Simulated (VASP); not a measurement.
# PmO (R-3m) in VASP: settings compared

Aim: see how the results for PmO move with the level of theory and the settings. Levels: r2SCAN+U, PBEsol+U. Tasks: single point.

Everything below comes from runs of VASP 6.6.1. Logs are shortened: lines on timing, memory, paths and dates and some standing lists are left out, and cuts for length are marked.

**1. Starting point**

The structure is trigonal, space group R-3m (No. 166). The conventional cell has a = 2.423 Å, b = 2.423 Å, c = 11.595 Å, α = 90.00°, β = 90.00°, γ = 120.00°. Around Pm (site symmetry -3m) lie 6 O at 2.39 Å and 6 Pm at 2.42 Å. Around O (site symmetry -3m) lie 6 Pm at 2.39 Å and 6 O at 2.42 Å.

The cell comes from a database or a generator and needn't be the stable form of this composition.

**2. Single point, r2SCAN+U, collinear spin, random start**

The input, INCAR:

```
ALGO     = Normal         # electronic algorithm
EDIFF    = 1E-6           # SCF threshold, eV
ENCUT    = 520            # plane-wave cutoff, eV
ISIF     = 2              # what is computed and relaxed
ISMEAR   = 0              # smearing method
ISPIN    = 2              # spin polarisation
LASPH    = True           # aspherical terms in the spheres
LCHARG   = True           # write CHGCAR
LDAU     = True           # DFT+U
LDAUJ    = 0 0          
LDAUL    = 3 -1           # shell
LDAUPRINT= 1            
LDAUTYPE = 2            
LDAUU    = 5 0            # U, eV
LELF     = True           # ELF
LMAXMIX  = 6              # l up to which the mixer works
LMIXTAU  = True         
LORBIT   = 11             # projections on sites
LREAL    = False          # projectors in reciprocal space
LVHAR    = True         
LWAVE    = False          # write WAVECAR
MAGMOM   = -0.57 0        # initial moments
METAGGA  = R2SCAN         # meta-GGA
NELM     = 150            # most SCF steps
PREC     = Accurate       # precision mode
SIGMA    = 0.05           # smearing width, eV
```

The input, KPOINTS:

```
k-points
0
Gamma
  9 9 9
```

The input, POSCAR:

```
PmO
1.0
    1.2114095000      0.6994076000      3.8651574800
   -1.2114095000      0.6994076000      3.8651574800
    0.0000000000     -1.3988152000      3.8651574800
Pm O
1 1
Direct
    0.5000000000      0.5000000000      0.5000000000
    0.0000000000      0.0000000000      0.0000000000
```

Potentials or basis: VASP PAW PBE potentials, release 64 (Pm, O).

Launch:

```
> cat potpaw_PBE.64/Pm/POTCAR potpaw_PBE.64/O/POTCAR > POTCAR
> mpirun -np 1 vasp_std > vasp.out
```

OUTCAR:

```text
EDIFF = 1E-6
   ENCUT = 520
   ISIF = 2
   ISMEAR = 0
   ISPIN = 2
   LASPH = True
   LORBIT = 11
   LREAL = False
   METAGGA = R2SCAN
   NELM = 150
   PREC = Accurate

 ion  position               nearest neighbor table
   1  0.500  0.500  0.500-   2 2.39   2 2.39   2 2.39   2 2.39   2 2.39   2 2.39
   2  0.000  0.000  0.000-   1 2.39   1 2.39   1 2.39   1 2.39   1 2.39   1 2.39

  LATTYP: Found a trigonal (rhomboedric) cell.
 ALAT       =     4.1104897899
 COS(alpha) =     0.8262900091

  Lattice vectors:

 A1 = (   1.2114095000,   0.6994076000,   3.8651574800)
 A2 = (  -1.2114095000,   0.6994076000,   3.8651574800)
 A3 = (   0.0000000000,  -1.3988152000,   3.8651574800)

Analysis of symmetry for initial positions (statically):
=====================================================================
 Subroutine PRICEL returns:
 Original cell was already a primitive cell.

 Routine SETGRP: Setting up the symmetry group for a
 trigonal (rhombohedral) supercell.

 Subroutine GETGRP returns: Found 12 space group operations
 (whereof 12 operations were pure point group operations)
 out of a pool of 12 trial point group operations.

The static configuration has the point symmetry D_3d.

Analysis of symmetry for dynamics (positions and initial velocities):
=====================================================================
 Subroutine PRICEL returns:
 Original cell was already a primitive cell.

 Routine SETGRP: Setting up the symmetry group for a
 trigonal (rhombohedral) supercell.

 Subroutine GETGRP returns: Found 12 space group operations
 (whereof 12 operations were pure point group operations)
 out of a pool of 12 trial point group operations.

The dynamic configuration has the point symmetry D_3d.

Analysis of structural, dynamic, and magnetic symmetry:
=====================================================================
[... 198 lines left out ...]
  o =  0.2374  v =  0.0000  0.0000  0.0000  0.0000  0.0000  0.0000  0.0000  0.9541  0.0000 -0.0000 -0.2994 -0.0000  0.0000 -0.0000      0.0000  0.0000  0.0000  0.0000  0.0000  0.0000  0.0000  0.0000  0.0000  0.0000  0.0000  0.0000  0.0000  0.0000
  o =  0.9822  v =  0.0000  0.0000  0.0000  0.0000  0.0000  0.0000  0.0000 -0.0000  0.0000 -0.5278 -0.0000  0.0000 -0.8494  0.0000      0.0000  0.0000  0.0000  0.0000  0.0000  0.0000  0.0000  0.0000  0.0000  0.0000  0.0000  0.0000  0.0000  0.0000
  o =  0.9822  v =  0.0000  0.0000  0.0000  0.0000  0.0000  0.0000  0.0000 -0.0000 -0.8494 -0.0000 -0.0000 -0.5278 -0.0000 -0.0000      0.0000  0.0000  0.0000  0.0000  0.0000  0.0000  0.0000  0.0000  0.0000  0.0000  0.0000  0.0000  0.0000  0.0000
  o =  0.9823  v =  0.0000  0.0000  0.0000  0.0000  0.0000  0.0000  0.0000 -0.2994  0.0000  0.0000 -0.9541  0.0000  0.0000  0.0000      0.0000  0.0000  0.0000  0.0000  0.0000  0.0000  0.0000  0.0000  0.0000  0.0000  0.0000  0.0000  0.0000  0.0000
  o =  0.9902  v =  0.0000  0.0000  0.0000  0.0000  0.0000  0.0000  0.0000  0.0000 -0.0000  0.0000  0.0000 -0.0000  0.0000  1.0000      0.0000  0.0000  0.0000  0.0000  0.0000  0.0000  0.0000  0.0000  0.0000  0.0000  0.0000  0.0000  0.0000  0.0000

 number of electron      21.0000001 magnetization      -4.3576206

 Free energy of the ion-electron system (eV)
  ---------------------------------------------------
  ext. energy  EPLUGINS =         0.00000000
  ---------------------------------------------------
  free energy    TOTEN  =       -38.10607488 eV

  energy without entropy =      -38.10527189  energy(sigma->0) =      -38.10567338

 E-fermi :  12.4369     XC(G=0): -15.2079

 val. band max:       12.4337904924   @ k =  -0.4444   0.4444   0.4444
 cond. band min:      12.4465183923   @ k =   0.2222   0.2222   0.0000
 fundamental gap:      0.0127278999
 Fermi energy:        12.4368876713

 spin component 1

 k-point     1 :       0.0000    0.0000    0.0000
  band No.  band energies     occupation
      1     -29.0552      1.00000
      2      -8.5019      1.00000
      3      -7.6956      1.00000
      4       0.3056      1.00000
      5       0.3056      1.00000
      6      10.7315      1.00000
      7      12.9288      0.00000
      8      12.9288      0.00000
      9      14.4320      0.00000
     10      15.1513      0.00000
     11      17.2981      0.00000
     12      17.2981      0.00000
[... 793 lines left out ...]
      3      -7.1644      1.00000
      4      -5.6912      1.00000
      5      -5.3505      1.00000
      6       6.9799      1.00000
      7       7.6170      1.00000
      8       8.2598      1.00000
      9       8.6551      1.00000
     10       9.0984      1.00000
     11       9.2066      1.00000
     12       9.6532      1.00000
     13      11.7206      1.00000
     14      12.6862      0.00000

 [... further k-points ...]
[... 5 lines left out ...]
  --------------------------------------------------------------------------------------
  -------------------------------------------------------------------------------------
  Total       30.1330744     30.1330743     -4.3956630      0.0000000      0.0000000      0.0000000
  in kB     2457.0515032   2457.0514967   -358.4224492      0.0000000      0.0000000      0.0000000
  external PRESSURE =    1518.5601836 kB  Pullay stress =       0.0000000 kB

 VOLUME and BASIS-vectors are now :
 -----------------------------------------------------------------------------
  energy-cutoff  :      520.00
  volume of cell :       19.65
      direct lattice vectors                 reciprocal lattice vectors
     1.211409500  0.699407600  3.865157480     0.412742347  0.238296905  0.086240557
    -1.211409500  0.699407600  3.865157480    -0.412742347  0.238296905  0.086240557
     0.000000000 -1.398815200  3.865157480     0.000000000 -0.476593811  0.086240557

 POSITION                                       TOTAL-FORCE (eV/Angst)
 -----------------------------------------------------------------------------------
      0.00000      0.00000      5.79774        -0.000000      0.000000     -0.000000
      0.00000      0.00000      0.00000         0.000000      0.000000      0.000000
 -----------------------------------------------------------------------------------
    total drift:                               -0.000000      0.000000      0.000000

  FREE ENERGIE OF THE ION-ELECTRON SYSTEM (eV)
  ---------------------------------------------------
  free  energy   TOTEN  =       -38.1060748753 eV

  energy  without entropy=      -38.1052718872  energy(sigma->0) =      -38.10567338

 total charge

# of ion       s       p       d       f       tot
--------------------------------------------------
    1        2.058   5.673   1.444   4.414  13.589
    2        1.585   3.491   0.000   0.000   5.076
--------------------------------------------------
tot          3.643   9.164   1.444   4.414  18.665

 magnetization (x)

# of ion       s       p       d       f       tot
--------------------------------------------------
    1        0.022  -0.021  -0.139  -4.080  -4.217
    2        0.000  -0.044   0.000   0.000  -0.044
--------------------------------------------------
tot          0.022  -0.065  -0.139  -4.080  -4.261
```

OSZICAR:

```text
N       E                     dE             d eps       ncg     rms          rms(c)
DAV:   1     0.140655210060E+03    0.14066E+03   -0.97373E+03  5040   0.287E+03
DAV:   2    -0.150308493062E+02   -0.15569E+03   -0.15142E+03  5988   0.404E+02
DAV:   3    -0.425779546646E+02   -0.27547E+02   -0.27015E+02  8234   0.162E+02
DAV:   4    -0.446117236547E+02   -0.20338E+01   -0.17179E+01  7138   0.397E+01
[... 19 lines left out ...]
DAV:  24    -0.381060280020E+02   -0.15554E-03   -0.56473E-03  7776   0.132E+00    0.309E-02
DAV:  25    -0.381060694160E+02   -0.41414E-04   -0.19361E-04  8540   0.252E-01    0.132E-02
DAV:  26    -0.381060742533E+02   -0.48373E-05   -0.13673E-05  6950   0.586E-02    0.957E-03
DAV:  27    -0.381060744607E+02   -0.20738E-06   -0.16733E-05  5566   0.816E-02    0.768E-03
DAV:  28    -0.381060748753E+02   -0.41461E-06   -0.25361E-06  4912   0.324E-02
   1 F= -.38106075E+02 E0= -.38105673E+02  d E =-.802988E-03  mag=    -4.3572
```

Wall time 14 min (1 thread of Intel Xeon Platinum 8259CL at 2.50GHz (Skylake/Cascade Lake), shared host); peak memory 0.27 GiB.

Results:

* Free energy: -38.1061 eV
* Pressure: 151.9 GPa
* Band gap on the k mesh: none (metal or under the smearing width)
* Net moment: -4.36 μB per cell
* Site moments: Pm -4.22; O -0.04 μB
* Valence electrons inside the program's atomic spheres: Pm 13.59; O 5.08

Eigenvalues of the final occupation matrices:
```
    site  spin  trace                         eigenvalues
site 1 f     1   0.17  0.01 0.01 0.01 0.03 0.03 0.03 0.05
site 1 f     2   4.26  0.04 0.04 0.24 0.98 0.98 0.98 0.99
```

Caveat: the magnetic or orbital state may not be the lowest; the pressure on the cell as given is tens of GPa; the PAW data sets were made with another functional, which shifts forces and pressure a little; spin-orbit coupling is left out, which moves the levels of the heavy elements. The state reached can hang on the start; a lower one may exist.

**3. Single point, PBEsol+U, collinear spin, ferromagnetic start**

The input, INCAR:

```
ALGO = Normal
EDIFF = 1E-7
ENCUT = 520
GGA = PS
ISIF = 2
ISMEAR = 0
ISPIN = 2
LASPH = True
LCHARG = False
LDAU = True
LDAUJ = 0 0
LDAUL = 3 -1
LDAUPRINT = 1
LDAUTYPE = 2
LDAUU = 8 0
LMAXMIX = 6
LORBIT = 11
LREAL = False
LWAVE = False
MAGMOM = 4 0
NBANDS = 22
NELM = 100
PREC = Accurate
SIGMA = 0.05
```

KPOINTS is that of step 2.

POSCAR is that of step 2.

Potentials or basis: VASP PAW PBE potentials, release 64 (Pm, O).

Launch:

```
> cat potpaw_PBE.64/Pm/POTCAR potpaw_PBE.64/O/POTCAR > POTCAR
> mpirun -np 1 vasp_std > vasp.out
```

Wall time 6.4 min (1 thread of Intel Xeon Platinum 8259CL at 2.50GHz (Skylake/Cascade Lake), shared host); peak memory 0.26 GiB.

Results (log left out):

| Item | Value |
| --- | --- |
| Free energy | -9.8031 eV |
| Pressure | 142.3 GPa |
| Band gap on the k mesh | none (metal or under the smearing width) |
| Net moment | 4.35 μB per cell |
| Site moments | Pm +4.29; O +0.01 μB |
| Valence electrons inside the program's atomic spheres | Pm 13.59; O 5.01 |

Stress tensor (GPa, compression positive):
```
230.62   0.00   0.00
  0.00 230.62   0.00
  0.00   0.00 -34.31
```

Levels at points of the mesh, in eV from the Fermi level:
Spin up:
| k point | band 9 | band 10 | band 11 | band 12 | band 13 | band 14 | band 15 | band 16 | band 17 | band 18 |
| --- | --- | --- | --- | --- | --- | --- | --- | --- | --- | --- |
| (0.00, 0.00, 0.00) | -3.55 | -2.10 | -0.53 | 0.43 | 0.43 | 1.12 | 3.39 | 3.39 | 4.08 | 4.08 |
Spin down:
```
           k point  band 4  band 5  band 6  band 7  band 8  band 9  band 10  band 11  band 12  band 13
(0.00, 0.00, 0.00)  -11.69  -11.69   -1.66    0.47    0.47    2.24     2.66     4.51     4.51     5.41
```

Eigenvalues of the final occupation matrices:
```tsv
site	spin	trace	eigenvalues
site 1 f	1	4.30	0.04 0.04 0.24 0.99 0.99 0.99 1.00
site 1 f	2	0.14	0.01 0.01 0.01 0.02 0.03 0.03 0.04
```

Caveat: the magnetic or orbital state may not be the lowest; the pressure on the cell as given is tens of GPa; the PAW data sets were made with another functional, which shifts forces and pressure a little; spin-orbit coupling is left out, which moves the levels of the heavy elements.

**4. Single point, PBEsol+U, collinear spin, random start**

The input, INCAR:

```
PREC = Accurate
ENCUT = 520
EDIFF = 1E-6
ISMEAR = 0
SIGMA = 0.05
LREAL = F
LASPH = T
NELM = 150
ALGO = Normal
ISIF = 2
LWAVE = F
LCHARG = F
ISPIN = 2
MAGMOM = 0.88 0
LORBIT = 11
LMAXMIX = 6
LDAU = T
LDAUTYPE = 2
LDAUL = 3 -1
LDAUU = 8 0
LDAUJ = 0 0
LDAUPRINT = 1
GGA = PS
NBANDS = 22
```

The input, KPOINTS:

```
regular mesh
0
Gamma
  9 9 9
```

POSCAR is that of step 3.

Launch:

```
> cat potpaw_PBE.64/Pm/POTCAR potpaw_PBE.64/O/POTCAR > POTCAR
> mpirun -np 1 vasp_std > vasp.out
```

Run time: 5.4 min. Hardware: 1 thread of Intel Xeon Platinum 8259CL at 2.50GHz (Skylake/Cascade Lake), shared host; peak memory 0.26 GiB.

The run converged. Its results:

- Free energy: -9.8031 eV
- Pressure: 142.5 GPa
- Band gap on the k mesh: none (metal or under the smearing width)
- Net moment: 4.35 μB per cell
- Site moments: Pm +4.29; O +0.01 μB
- Valence electrons inside the program's atomic spheres: Pm 13.59; O 5.01

Stress tensor (GPa, compression positive):
```
230.80   0.00   0.00
  0.00 230.80   0.00
  0.00   0.00 -34.00
```

Levels at points of the mesh, in eV from the Fermi level:
Spin up:
```tsv
k point	band 11	band 12	band 13	band 14	band 15	band 16
(0.00, 0.00, 0.00)	-0.53	0.43	0.43	1.12	3.39	3.39
```
Spin down:
```csv
k point,band 4,band 5,band 6,band 7,band 8,band 9,band 10,band 11,band 12,band 13
"(0.00, 0.00, 0.00)",-11.69,-11.69,-1.66,0.47,0.47,2.24,2.66,4.51,4.51,5.41
```

Eigenvalues of the final occupation matrices:
| site | spin | trace | eigenvalues |
| --- | --- | --- | --- |
| site 1 f | 1 | 4.30 | 0.04 0.04 0.24 0.99 0.99 0.99 1.00 |
| site 1 f | 2 | 0.14 | 0.01 0.01 0.01 0.02 0.03 0.03 0.04 |

Caveat: the magnetic or orbital state may not be the lowest; the pressure on the cell as given is tens of GPa; the PAW data sets were made with another functional, which shifts forces and pressure a little; spin-orbit coupling is left out, which moves the levels of the heavy elements. The state reached can hang on the start; a lower one may exist.

(Part 1 of 2 ends here.)
